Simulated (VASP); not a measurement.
Calculation: PBEsol GGA, VASP's PBE PAW potentials (set 64) (plane waves; VASP). Each cell was relaxed at this level, without spin-orbit coupling.

### Question
Which of these comes out without a gap?
A. NaH, Fm-3m (225)
B. KCl, Fm-3m (225)
C. PtTe2, P-3m1 (164)
D. ZrS2, P-3m1 (164)

### Answer
C, PtTe2, P-3m1 (164). The others have gaps of 3.63 eV (NaH, Fm-3m (225)), 0.76 eV (ZrS2, P-3m1 (164)), 5.09 eV (KCl, Fm-3m (225)).
